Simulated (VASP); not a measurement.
Output of a VASP run:

### OSZICAR
```
...
DAV:   5    -0.207393441140E+02   -0.11764E-02   -0.11763E-02  3094   0.109E+00    0.295E+01
DAV:   6    -0.167054642579E+02    0.40339E+01   -0.32278E+01  3408   0.727E+01    0.998E+00
DAV:   7    -0.156660242165E+02    0.10394E+01   -0.86093E+00  3169   0.369E+01    0.947E+00
DAV:   8    -0.155427486920E+02    0.12328E+00   -0.97066E-01  2882   0.148E+01    0.166E+00
DAV:   9    -0.155087679678E+02    0.33981E-01   -0.89710E-02  3087   0.457E+00    0.349E-01
DAV:  10    -0.155081029706E+02    0.66500E-03   -0.67941E-03  2834   0.105E+00    0.327E-01
DAV:  11    -0.155078212165E+02    0.28175E-03   -0.12891E-03  2759   0.499E-01    0.869E-02
DAV:  12    -0.155078410909E+02   -0.19874E-04   -0.25265E-04  2724   0.236E-01    0.845E-02
DAV:  13    -0.155078191699E+02    0.21921E-04   -0.70108E-05  2729   0.124E-01    0.618E-03
DAV:  14    -0.155078192264E+02   -0.56521E-07   -0.13234E-06  1902   0.131E-02
   1 F= -.15507819E+02 E0= -.15507836E+02  d E =-.155078E+02
       N       E                     dE             d eps       ncg     rms          rms(c)
DAV:   1    -0.175482217806E+02   -0.20404E+01   -0.47931E+01  2719   0.108E+02    0.195E+01
DAV:   2    -0.158165418467E+02    0.17317E+01   -0.76565E+00  2719   0.457E+01    0.430E+00
DAV:   3    -0.155364510950E+02    0.28009E+00   -0.11548E+00  3119   0.125E+01    0.284E+00
DAV:   4    -0.154692216036E+02    0.67229E-01   -0.32513E-01  2899   0.866E+00    0.152E+00
DAV:   5    -0.154662381336E+02    0.29835E-02   -0.18866E-02  2714   0.228E+00    0.407E-01
DAV:   6    -0.154653928441E+02    0.84529E-03   -0.39937E-03  2784   0.907E-01    0.525E-02
DAV:   7    -0.154653854052E+02    0.74389E-05   -0.97553E-05  2954   0.136E-01    0.268E-02
DAV:   8    -0.154653815653E+02    0.38399E-05   -0.13335E-05  2984   0.527E-02    0.577E-03
DAV:   9    -0.154653819721E+02   -0.40683E-06   -0.72175E-07  1367   0.962E-03
   2 F= -.15465382E+02 E0= -.15465484E+02  d E =0.424373E-01
       N       E                     dE             d eps       ncg     rms          rms(c)
DAV:   1    -0.163885941141E+02   -0.92321E+00   -0.18958E+01  2704   0.720E+01    0.118E+01
DAV:   2    -0.159158490454E+02    0.47275E+00   -0.55183E+00  2722   0.360E+01    0.432E+00
DAV:   3    -0.155530481540E+02    0.36280E+00   -0.89304E-01  3090   0.125E+01    0.163E+00
DAV:   4    -0.155380581625E+02    0.14990E-01   -0.13635E-01  2749   0.359E+00    0.579E-01
DAV:   5    -0.155356958346E+02    0.23623E-02   -0.86169E-03  3225   0.112E+00    0.433E-01
DAV:   6    -0.155353618177E+02    0.33402E-03   -0.44567E-03  2724   0.978E-01    0.228E-01
DAV:   7    -0.155351291304E+02    0.23269E-03   -0.75940E-04  2724   0.454E-01    0.289E-02
DAV:   8    -0.155351306947E+02   -0.15643E-05   -0.25487E-05  2769   0.642E-02    0.862E-03
DAV:   9    -0.155351302792E+02    0.41548E-06   -0.52470E-06  2979   0.259E-02
   3 F= -.15535130E+02 E0= -.15535188E+02  d E =-.273111E-01
       N       E                     dE             d eps       ncg     rms          rms(c)
DAV:   1    -0.155352747688E+02   -0.14407E-03   -0.30584E-03  2709   0.892E-01    0.150E-01
DAV:   2    -0.155351796823E+02    0.95086E-04   -0.66069E-04  2709   0.413E-01    0.473E-02
DAV:   3    -0.155351418497E+02    0.37833E-04   -0.12025E-04  3085   0.140E-01    0.221E-02
DAV:   4    -0.155351381845E+02    0.36652E-05   -0.19776E-05  2919   0.599E-02    0.889E-03
DAV:   5    -0.155351382532E+02   -0.68687E-07   -0.10587E-06  1402   0.130E-02
   4 F= -.15535138E+02 E0= -.15535197E+02  d E =-.273190E-01
```

**OUTCAR**
```
------------------------ aborting loop because EDIFF is reached ----------------------------------------
  FORCE on cell =-STRESS in cart. coord.  units (eV):
  Direction    XX          YY          ZZ          XY          YZ          ZX
  --------------------------------------------------------------------------------------
  Total        0.0019289      0.0019289      0.0019289      0.0000000      0.0000000      0.0000000
  in kB        0.1812640      0.1812640      0.1812640      0.0000000      0.0000000      0.0000000
  external PRESSURE =       0.1812640 kB  Pullay stress =       0.0000000 kB
  volume of cell :       17.05
      direct lattice vectors                 reciprocal lattice vectors
     0.000000000  2.042807700  2.042807700    -0.244761169  0.244761169  0.244761169
     2.042807700 -0.000000000  2.042807700     0.244761169 -0.244761169  0.244761169
     2.042807700  2.042807700  0.000000000     0.244761169  0.244761169 -0.244761169
  FREE ENERGIE OF THE ION-ELECTRON SYSTEM (eV)
  ---------------------------------------------------
  free  energy   TOTEN  =       -15.5351382532 eV

  energy  without entropy=      -15.5353142034  energy(sigma->0) =      -15.53519690

 reached required accuracy - stopping structural energy minimisation
```
(Selected blocks of OUTCAR.)

### POSCAR
```
VN
1
    0.0000000000     2.0700000000     2.0700000000
    2.0700000000     0.0000000000     2.0700000000
    2.0700000000     2.0700000000     0.0000000000
V N
1 1
Direct
  0.0000000000   0.0000000000   0.0000000000
  0.5000000000   0.5000000000   0.5000000000
```

Q: Reconstruct the remaining input files.

A: Several could match; the one computed here: the input of the run itself, vdW-DF-cx, plane waves, VASP's PBE PAW potentials (set 64).

**KPOINTS**
```
Regular mesh
0
gamma
  14 14 14
```

### INCAR
```
! general
SYSTEM    =  VN
PREC      =  Accurate
ENCUT     =  520   ! plane-wave cut-off (eV)
LREAL     =  .FALSE.
LASPH     =  .TRUE.

! electronic loop
EDIFF     =  1E-6
NELM      =  100
ALGO      =  Normal
LMAXMIX   =  4   ! l cut-off of mixed one-centre charges

! smearing
ISMEAR    =  1
SIGMA     =  0.1

! functional
GGA       =  CX
LUSE_VDW  =  .TRUE.
AGGAC     =  0.0

! ions
IBRION    =  2   ! conjugate gradients
NSW       =  60   ! most ionic steps
ISIF      =  3
EDIFFG    =  -0.01   ! ionic stop

! output
LWAVE     =  .FALSE.
LCHARG    =  .FALSE.
```

POTCAR, in this order: V_sv N (PBE.64 set). Program: vasp_std.

Energy and stress use the plane-wave basis of the starting cell.

The compound is VN in the rock salt structure, which distorts at low temperature. This run relaxes it. Symmetry was kept, so distortions that lower it aren't found. The run is not spin-polarised, so no magnetic state was tried. VASP warned that the highest band is occupied, so more bands are needed.
